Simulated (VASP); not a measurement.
All values below come from PBE GGA, VASP's PBE PAW potentials (set 64) (plane waves; VASP 6.6.1).

VASP input:

POSCAR:
```
HgTe
4.7309080
  0.0000000000   0.7071067541   0.7071067541
  0.7071067541   0.0000000000   0.7071067541
  0.7071067541   0.7071067541   0.0000000000
Hg Te
1 1
direct
  0.0000000000   0.0000000000   0.0000000000
  0.2500000000   0.2500000000   0.2500000000
```

KPOINTS:
```
Automatic mesh
0
Gamma
7 7 7
0 0 0
```

**INCAR**
```
SYSTEM=HgTe
PREC=Accurate; ENCUT=300; LREAL=.False.
LASPH=.True.
EDIFF=1E-6; NELM=100; ALGO=Normal
LMAXMIX=6
ISMEAR=0; SIGMA=0.2
GGA=PE
ISIF=2
LWAVE=.False.; LCHARG=.False.
```

POTCAR, in this order: Hg Te (PBE.64 set). Program: vasp_std.

Output

File OSZICAR:
```
       N       E                     dE             d eps       ncg     rms          rms(c)
DAV:   1     0.763289948493E+02    0.76329E+02   -0.59434E+03   528   0.749E+02
DAV:   2    -0.917566770187E+00   -0.77247E+02   -0.74077E+02   605   0.216E+02
DAV:   3    -0.381657740200E+01   -0.28990E+01   -0.28891E+01   605   0.443E+01
DAV:   4    -0.384655639924E+01   -0.29979E-01   -0.29977E-01   755   0.399E+00
DAV:   5    -0.384662035115E+01   -0.63952E-04   -0.63952E-04   615   0.166E-01    0.648E+00
DAV:   6    -0.365278289554E+01    0.19384E+00   -0.46558E-01   580   0.928E+00    0.529E+00
DAV:   7    -0.364618550833E+01    0.65974E-02   -0.93215E-02   580   0.227E+00    0.208E+00
DAV:   8    -0.364553502135E+01    0.65049E-03   -0.89796E-03   535   0.122E+00    0.503E-01
DAV:   9    -0.364554665006E+01   -0.11629E-04   -0.79347E-04   610   0.330E-01    0.106E-01
DAV:  10    -0.364557652393E+01   -0.29874E-04   -0.90352E-05   566   0.900E-02    0.472E-02
DAV:  11    -0.364559053543E+01   -0.14011E-04   -0.29033E-05   535   0.429E-02    0.230E-02
DAV:  12    -0.364558969730E+01    0.83813E-06   -0.36376E-06   610   0.144E-02
   1 F= -.36455897E+01 E0= -.36448503E+01  d E =-.147875E-02
```

OUTCAR:
```
------------------------ aborting loop because EDIFF is reached ----------------------------------------
  FORCE on cell =-STRESS in cart. coord.  units (eV):
  Direction    XX          YY          ZZ          XY          YZ          ZX
  --------------------------------------------------------------------------------------
  Total       -0.3529444     -0.3529444     -0.3529444     -0.0000000      0.0000000     -0.0000000
  in kB       -7.5526327     -7.5526327     -7.5526327     -0.0000000      0.0000000     -0.0000000
  external PRESSURE =      -7.5526327 kB  Pullay stress =       0.0000000 kB
  volume of cell :       74.87
      direct lattice vectors                 reciprocal lattice vectors
     0.000000000  3.345257000  3.345257000    -0.149465348  0.149465348  0.149465348
     3.345257000  0.000000000  3.345257000     0.149465348 -0.149465348  0.149465348
     3.345257000  3.345257000  0.000000000     0.149465348  0.149465348 -0.149465348
 POSITION                                       TOTAL-FORCE (eV/Angst)
 -----------------------------------------------------------------------------------
      0.00000      0.00000      0.00000         0.000000     -0.000000     -0.000000
      1.67263      1.67263      1.67263        -0.000000      0.000000      0.000000
 -----------------------------------------------------------------------------------
    total drift:                               -0.000000     -0.000000     -0.000000
  FREE ENERGIE OF THE ION-ELECTRON SYSTEM (eV)
  ---------------------------------------------------
  free  energy   TOTEN  =        -3.6455896973 eV

  energy  without entropy=       -3.6441109481  energy(sigma->0) =       -3.64485032
```
(Selected blocks of OUTCAR.)

File OUTCAR:
```
 val. band max:        2.0698594146   @ k =   0.0000   0.0000   0.0000

 cond. band min:       2.6826369022   @ k =   0.1429   0.0000   0.0000


 Fermi energy:         2.1836918638

 k-point     1 :       0.0000    0.0000    0.0000
  band No.  band energies     occupation
      1      -9.2371      2.00000
      2      -4.7299      2.00000
      3      -4.7299      2.00000
      4      -4.7299      2.00000
      5      -4.3153      2.00000
      6      -4.3153      2.00000
      7       1.1009      2.00000
      8       2.0699      1.57913
      9       2.0699      1.57913
     10       2.0699      1.57913
     11       6.4651      0.00000
     12       6.4651      0.00000
     13       6.4651      0.00000

 k-point     2 :       0.1429    0.0000    0.0000
  band No.  band energies     occupation
      1      -9.1576      2.00000
      2      -4.7083      2.00000
      3      -4.7083      2.00000
      4      -4.6894      2.00000
      5      -4.3173      2.00000
      6      -4.3173      2.00000
      7       0.0350      2.00000
      8       1.8942      1.95933
      9       1.8942      1.95933
     10       2.6826      0.00042
     11       6.3658      0.00000
     12       6.7138      0.00000
     13       6.7138      0.00000

 k-point     3 :       0.2857    0.0000    0.0000
  band No.  band energies     occupation
      1      -8.9698      2.00000
      2      -4.6642      2.00000
      3      -4.6642      2.00000
      4      -4.5186      2.00000
      5      -4.3137      2.00000
      6      -4.3137      2.00000
      7      -1.4277      2.00000
      8       1.5491      1.99999
      9       1.5491      1.99999
     10       2.8694      0.00000
     11       7.0880      0.00000
     12       7.0880      0.00000
     13       7.2317      0.00000

 k-point     4 :       0.4286    0.0000    0.0000
  band No.  band energies     occupation
      1      -8.8095      2.00000
      2      -4.6355      2.00000
      3      -4.6355      2.00000
...
```

Unless said otherwise, spin-orbit coupling is left out, though it shifts the bands of the heavy elements here. The printed "val. band max" and "cond. band min" don't bound a gap: bands 8 to 10 are degenerate and partly filled at Γ, so zincblende HgTe is gapless in this run.

The structure comes from a computed database's HgTe entry; how it stands against other phases isn't given here. The cell was not relaxed at this level.
